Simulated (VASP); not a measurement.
Given:

```
CdS
1.0
    0.00000     2.99344     2.82744
    2.90009     0.00000     2.82744
    2.90009     2.99344     0.00000
Cd S
1 1
Direct
  0.00000   0.00000   0.00000
  0.24247   0.25753   0.25753
```

All values below come from PBE GGA, VASP's PBE PAW potentials (set 64) (plane waves; VASP). Settings: 400 eV cut-off, 7×7×7 Γ-centred mesh, Gaussian smearing of 0.050 eV, potentials Cd S.

Problem. Estimate the energy per atom (σ→0), pressure, band gap (on the k-mesh) with the smallest direct gap where there is one.

Solution. 
```yaml
band gap (on the k-mesh): 1.09 eV
smallest direct gap (on the k-mesh): 1.09 eV
energy per atom (σ→0): -3.049 eV/atom
pressure: 3.50 GPa
```

The absolute energy has meaning only against runs of the same code, potentials and settings.

The compound is CdS in the zinc blende structure, a metastable form; wurtzite is the usual one. The cell was not relaxed at this level, atoms are displaced from their ideal sites.
